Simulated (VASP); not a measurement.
VASP runs on FeAl (CsCl type) share one base input (PBE GGA, plane waves, VASP's PBE PAW potentials (set 64)) and change the settings named in each case.

INCAR:
```
# general
SYSTEM  = FeAl
PREC    = Accurate
ENCUT   = 400
LREAL   = .FALSE.   # projection in real space or not
LASPH   = .TRUE.   # aspherical one-centre terms

# electronic loop
EDIFF   = 1E-6   # SCF stop (eV)
NELM    = 100   # most electronic steps
ALGO    = Normal
LMAXMIX = 4

# smearing
ISMEAR  = 1   # Methfessel-Paxton
SIGMA   = 0.1   # width (eV)

# functional
GGA     = PE

# ions
ISIF    = 2

# output
LWAVE   = .FALSE.
LCHARG  = .FALSE.
```

**KPOINTS**
```
Automatic mesh
0
Gamma
11 11 11
0 0 0
```

### POSCAR
```
FeAl
1
    2.9100000000     0.0000000000     0.0000000000
    0.0000000000     2.9100000000     0.0000000000
    0.0000000000     0.0000000000     2.9100000000
Al Fe
1 1
Direct
  0.5000000000   0.5000000000   0.5000000000
  0.0000000000   0.0000000000   0.0000000000
```

POTCAR, in this order: Al Fe (PBE.64 set). Program: vasp_std.

```tsv
change	E(σ→0) (eV/atom)	pressure (GPa)	−TS (eV)
base run	-6.2927	-7.29	0.0001
LDAU = .TRUE., LDAUJ = 0 0, LDAUL = -1 2, LDAUTYPE = 2, LDAUU = 0 1.0	-5.7449	-8.15	-0.0003
LDAU = .TRUE., LDAUJ = 0 0, LDAUL = -1 2, LDAUTYPE = 2, LDAUU = 0 2.0	-5.2108	-8.78	-0.0005
LDAU = .TRUE., LDAUJ = 0 0, LDAUL = -1 2, LDAUTYPE = 2, LDAUU = 0 3.0	-4.6946	-8.78	-0.0015
LDAU = .TRUE., LDAUJ = 0 0, LDAUL = -1 2, LDAUTYPE = 2, LDAUU = 0 4.0	-4.2146	-8.46	0.0002
LDAU = .TRUE., LDAUJ = 0 0, LDAUL = -1 2, LDAUTYPE = 2, LDAUU = 0 5.0	-3.7619	-7.39	0.0010
LDAU = .TRUE., LDAUJ = 0 0, LDAUL = -1 2, LDAUTYPE = 2, LDAUU = 0 6.0	-3.3419	-5.57	0.0003
LDAU = .TRUE., LDAUJ = 0 0, LDAUL = -1 2, LDAUTYPE = 2, LDAUU = 0 8.0	-2.6072	-0.52	-0.0018
LDAU = .TRUE., LDAUJ = 0 0, LDAUL = -1 2, LDAUTYPE = 2, LDAUU = 0 5.0, LMAXMIX = 2	-3.7619	-7.41	0.0010
```

With Methfessel-Paxton smearing the −TS column is a smearing term that can take either sign, not a physical entropy. Total energies at different U are not a measure of stability.

 

Energies of different potentials or functionals have different zeros.

Left out are runs that ran out of time, are held back, or changed the cell or the kind of run, fixed moments of cells without a moment, rows past the twelfth, gaps on odd meshes, pressures of charged cells and columns that move by less than the noise.

The compound is FeAl in the CsCl type structure. The cell was not relaxed at this level. The run is not spin-polarised, so no magnetic state was tried. The electron count is odd and the run is not spin-polarised, which forces a metal.
